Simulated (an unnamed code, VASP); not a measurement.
# Te2W in two plane-wave programs

One calculation is typed for both programs; each brings its own data sets. How far apart do they land? The cell is taken from a series of runs on this material, whose earlier steps may have relaxed, scaled, displaced or heated it; both programs get it as it stands.

Method: plane waves, with VASP 6.6.1 beside it; LDA, in the unnamed code.

### Step 1. Set-up

The cell holds 3 atoms: 1 W and 2 Te. Its edges and angles: a = 3.585 Å, b = 3.585 Å, c = 30.424 Å, α = 90.0°, β = 90.0°, γ = 120.0°. Vacuum lies along c.

### Step 2. The unnamed code: zone-centre phonons, LDA

The unnamed code runs on its PAW soft_1 files.

Second derivatives magnify differences that forces hide, and they need a tight electronic threshold.

Input file input.yaml:

```yaml
crystal:
  lattice:
    - [3.5851051492, 0.0, 0.0]
    - [-1.7925525746, 3.1047921344, 0.0]
    - [0.0, 0.0, 30.424]
  atoms:
    - { symbol: W, position: [0.0, 0.0, 0.328687878] }
    - { symbol: Te, position: [0.3333333333, 0.6666666667, 0.3867477134] }
    - { symbol: Te, position: [0.6666666667, 0.3333333333, 0.2706280426] }
  periodic: [true, true, false]
kpoints:
  mp_grid: { grid: [15, 15, 1] }
hamiltonian:
  xc: lda
  pseudopotentials: { kind: paw, paw: { folder: soft_1 }, xc_functional: pbe }
scf:
  occupations: { method: methfessel_paxton, width: 0.2 }
output:
  eigenvalues: true
phonons:
  method: dfpt
```

Launch:

```bash
$ dft run input.yaml --threads 4 --pin off --max-ram 16384MiB --backend cpu --events-out ev --progress --plain --runs-dir out
```

Numbers of over 12 decimals in the logs are rounded to 6 here.

The log of the run:

```text
Warning: crystal.symmetry: narrowed to the stabiliser of the run's FFT grids — unitary ops 12 → 6. A phonons.method: dfpt run fills in the rows of the dynamical matrix that it does not solve by its symmetry operations, which is exact only for operations that map its FFT grids onto themselves: filled in by any other, the frequencies could depend on the order in which like atoms are typed, or, by more than the grids' own error, on where the crystal sits among the grids' points. Excluded: 6 operations. The run can therefore solve more perturbations, solve them on more k-points, or both, and cost more. [rest of the remark cut]
Engine: dft, aarch64-unknown-linux-gnu
Pseudopotentials: kind: paw
Pseudopotential: W, paw, valence charge 14, recommended cutoff 420 eV (normal), soft_1/W.paw
Pseudopotential: Te, paw, valence charge 16, recommended cutoff 420 eV (normal), soft_1/Te.paw
Functional definition: SPW92
  exchange = slater_x
  correlation = pw_c
Crystal: 3 atoms, lattice volume = 338.650 Å³
Basis set: ecut = 420 eV, 6467 PW (Γ), exchange–correlation on 48×48×432 points (8 copies of the dense FFT grid, shifted against one another)
Bands: 28, of which v1, the nominal top of the filled ones, is band 23 counted from 1 (22 counted from 0)
Symmetry: 12 space group operations
k-points: 64 of 225 (irreducible under 2 space group operations, time reversal used)
Non-local potential: W, projectors of the file, l = 0: 3, l = 1: 2, l = 2: 2, l = 3: 1
Non-local potential: Te, projectors of the file, l = 0: 2, l = 1: 2, l = 2: 2, l = 3: 1
PAW form: soft (Blöchl's): semilocal exchange-correlation on the pseudo side does not see the compensation charge
PAW frozen core: W, regenerated for the run's functional, and the local potential with it (the file was generated under x = pbe(κ = 0.804, μ = 0.219515), c = pbe(β = 0.066725))
PAW frozen core: Te, regenerated for the run's functional, and the local potential with it (the file was generated under x = pbe(κ = 0.804, μ = 0.219515), c = pbe(β = 0.066725))
PAW one-centre angular grid: W, 590 points (default); XC on 64 Gauss nodes
PAW one-centre angular grid: Te, 590 points (default); XC on 64 Gauss nodes
Initial density: superposition of atomic densities (neutral atoms: chi_scale 0, normalization atom)
Initial wavefunctions: pseudopotential atomic-orbital guess
Functional: x = slater, c = lda
SCF iter   1: F=—  HF=-23785.159932 eV  |F-HF|=—  |Δ(HF+E_count)|=         —  Δρ=1.38e-2  dr2=2.47e0  ethr=3.10e-3  ⟨swp⟩=14.6  Hψ=13668  notcnv=0
preconditioner: auto → LDOS  [insulator: Δε(μ)=0.370 eV  Ē_g=7.577 eV  σ=0.200 eV  W_gap=0.83  n_scr=18 (ndim 8)  ℏωp=8.6 eV  f_vac=0.743  D(μ)=0.42/eV (n_scr^D=4)  ε∞_Penn≈2.3  β→1.0]
SCF iter   2: F=—  HF=-23786.466483 eV  |F-HF|=—  |Δ(HF+E_count)|=    1.31e0  S|Δr|=    0.00e0  Δρ=2.60e-2  dr2=1.39e1  ethr=3.10e-3  ⟨swp⟩=5.2  Hψ=5065  notcnv=0  recentre
SCF iter   3: F=—  HF=-23784.739150 eV  |F-HF|=—  |Δ(HF+E_count)|=    1.73e0  S|Δr|=    0.00e0  Δρ=5.35e-3  dr2=2.91e-1  ethr=3.10e-3  ⟨swp⟩=5.4  Hψ=5720  notcnv=0  defer=13
SCF iter   4: F=—  HF=-23784.685366 eV  |F-HF|=—  |Δ(HF+E_count)|=   5.38e-2  S|Δr|=    0.00e0  Δρ=7.21e-4  dr2=3.55e-3  ethr=6.33e-4  ⟨swp⟩=3.1  Hψ=3328  notcnv=0  defer=12
SCF iter   5: F=—  HF=-23784.684180 eV  |F-HF|=—  |Δ(HF+E_count)|=   1.19e-3  S|Δr|=    0.00e0  Δρ=2.63e-4  dr2=3.57e-4  ethr=7.73e-6  ⟨swp⟩=4.0  Hψ=4270  notcnv=0  defer=12
SCF iter   6: F=—  HF=-23784.684167 eV  |F-HF|=—  |Δ(HF+E_count)|=   1.31e-5  S|Δr|=    0.00e0  Δρ=1.07e-4  dr2=5.32e-5  ethr=7.75e-7  ⟨swp⟩=3.8  Hψ=4258  notcnv=0  defer=12
SCF iter   7: F=—  HF=-23784.684150 eV  |F-HF|=—  |Δ(HF+E_count)|=   1.70e-5  S|Δr|=    0.00e0  Δρ=2.50e-5  dr2=1.24e-6  ethr=1.16e-7  ⟨swp⟩=3.0  Hψ=3677  notcnv=0  defer=12
SCF iter   8: F=—  HF=-23784.684237 eV  |F-HF|=—  |Δ(HF+E_count)|=   8.76e-5  S|Δr|=    0.00e0  Δρ=3.00e-6  dr2=2.23e-8  ethr=2.69e-9  ⟨swp⟩=4.0  Hψ=4347  notcnv=0  defer=12
SCF iter   9: F=—  HF=-23784.684237 eV  |F-HF|=—  |Δ(HF+E_count)|=   1.60e-7  S|Δr|=    0.00e0  Δρ=7.92e-7  dr2=1.45e-9  ethr=4.85e-11  ⟨swp⟩=3.4  Hψ=3988  notcnv=0  defer=12
SCF iter  10: F=—  HF=-23784.684237 eV  |F-HF|=—  |Δ(HF+E_count)|=   5.32e-9  S|Δr|=    0.00e0  Δρ=1.87e-7  dr2=1.94e-10  ethr=3.15e-12  ⟨swp⟩=3.9  Hψ=4272  notcnv=0  defer=12
SCF iter  11: F=-23784.684237 eV  HF=-23784.684237 eV  |F-HF|=1.46e-11  |Δ(HF+E_count)|=   5.11e-9  S|Δr|=    0.00e0  Δρ=1.85e-8  dr2=1.27e-12  ethr=1.00e-12  ⟨swp⟩=17.0  Hψ=16385  notcnv=0
SCF 1 converged in 11 iterations: F = -23784.684237 eV  dr2 = 1.27e-12
  greatest PAW one-centre occupation: 0.999 electrons in one spin orbital (limit 2), on the W atom at site 0 (counted from 0), in its partial waves of l = 0
DFPT response loops at Γ: preconditioner auto → none (partly filled bands, converged f_vac=0.747); β = 0.50; Broyden in place of MSR1
SCF converged after 11 iterations
Stability not checked: this state was not tested for a lower state beside it, because cold or Methfessel-Paxton smearing, or corrected tetrahedra, fill the levels in a way that the test cannot read (fill_not_monotonic; see scf.lower_state_search)
Free energy (F): -23784.684237 eV
Harris-Foulkes:  -23784.684237 eV  (|F-HF|=1.46e-11)
Internal energy: -23784.688293 eV  (E = F + TS)
E sigma→0 (E₀):  -23784.685251 eV
Entropy (-TS):   0.004055 eV (1.352 meV/atom)
Fermi energy:    -4.223855 eV
--- Per-component energies (eV) ---
  E_band       = -1418.449794
  E_kinetic    = 770.347396
  E_local      = -103689.625059  (includes V_loc(G=0)·N_el)
  E_nonlocal   = 125.085524
  E_hartree    = 51389.333986
  E_xc         = -509.155771
  E_vxc        = -435.859262  (∫ρ·V_xc dr)
  E_paw        = -17363.909332  (= ΣΔE_a)
  E_vpaw       = -967.066604  (= ΣTr[D̂ρ^β])
  E_aug_tail   = 0.000282  (compensation charges beyond the density's cutoff)
  E_ewald      = 45491.594148
  E_core_change = 1.640534  (= ΣΔE_core)
  E_smearing   = 0.004055  (= −TS)
  E_closure    = -0.000000  (closes the sum)
  Σ components = -23784.684237   (vs F -23784.684237, Δ=0.00e0)
--- Band table (eV; the first three rows and the last of 64) ---
  k-point 0: bands = [... 19 lower, -6.9686, -5.3430, -5.1853, -5.1853, -3.5494, -3.5494, -0.8807, -0.6723, ... 1 higher]
  k-point 1: bands = [... 19 lower, -6.7047, -5.4821, -5.3185, -5.2925, -3.6980, -3.4527, -1.1366 (-1.1366°), -0.7759, ... 1 higher]
  k-point 2: bands = [... 19 lower, -6.5418, -6.0902, -5.5914, -5.3536, -3.8511, -3.2967, -1.8734, -0.9770, ... 1 higher]
  k-point 63: bands = [... 19 lower, -8.0785, -7.8614, -6.9214, -4.5811, -4.1081, -3.3243, -2.7095, -0.8826, ... 1 higher]
  ° read free of the cell's end (the report's vacuum.weakly_bound_levels)
--- Phonons (Γ-DFPT): 6 representative perturbations + reference, on 64 of 225 k-points (Σ response iterations 24) ---
  ASR residual: 4.075e-5 → 0.000e0 eV/Å²; symmetrization residual: 2.809e-5 eV/Å²
  The last average, over the group as it would stand without the narrowing to the FFT grids, took up to 2.057e-6 eV/Å² of the zone centre's force constants
  ASR residual per site (eV/Å²): 4.07e-5 3.65e-5 4.00e-5
  Γ frequencies (cm⁻¹): 0.00 0.00 0.00 119.83 119.83 140.15 140.15 159.15 218.11
  non-analytic LO–TO correction: not included (Born effective charges unavailable; polar crystals: no LO–TO splitting at Γ)
```

It took 94 s on 4 threads of Arm Neoverse V2, shared host; peak memory 2 GiB.

Reading the cycles: dr2 is the Hartree energy of the density residual (eV), the measure of convergence; HF is the Harris–Foulkes estimate of the energy, which meets the free energy F at convergence.

[end of part 1 of 2]

[Lines on the potential files, build, host, timing and source positions are cut from VASP's logs without a mark.]

[Logs are printed without paths, hosts, clocks, repeated set-up lines and the standing remarks that a program may print on its own settings, such as how far it seeks lower states.]

[Hosts, paths, dates, database ids (printed as entryN), source tags and the programs' standing remarks are cut or masked in the printed files.]

[VASP runs that did not converge can be left out without a line of their own.]
